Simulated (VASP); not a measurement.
Given:

```
NbC
1.0
    0.00000     2.19022     2.19022
    2.19022     0.00000     2.19022
    2.19022     2.19022     0.00000
Nb C
1 1
Direct
  0.00000   0.00000   0.00000
  0.50000   0.50000   0.50000
```

All values below come from rev-vdW-DF2, VASP's PBE PAW potentials (set 64) (plane waves; VASP 6.6.1). Run with 520 eV cut-off, 14×14×14 Γ-centred mesh, first-order Methfessel-Paxton smearing of 0.10 eV, potentials Nb_sv C.

Question: Give the stress tensor in GPa (positive for a compressed cell).

Answer: 
```
21.74   0.00   0.00
 0.00  21.74   0.00
 0.00   0.00  21.74
```
The pressure is its mean diagonal, 21.74 GPa.

The compound is NbC in the rock salt structure. This cell is one point of a volume scan, at 0.94 of the reference volume. The electron count is odd and the run is not spin-polarised, which forces a metal.
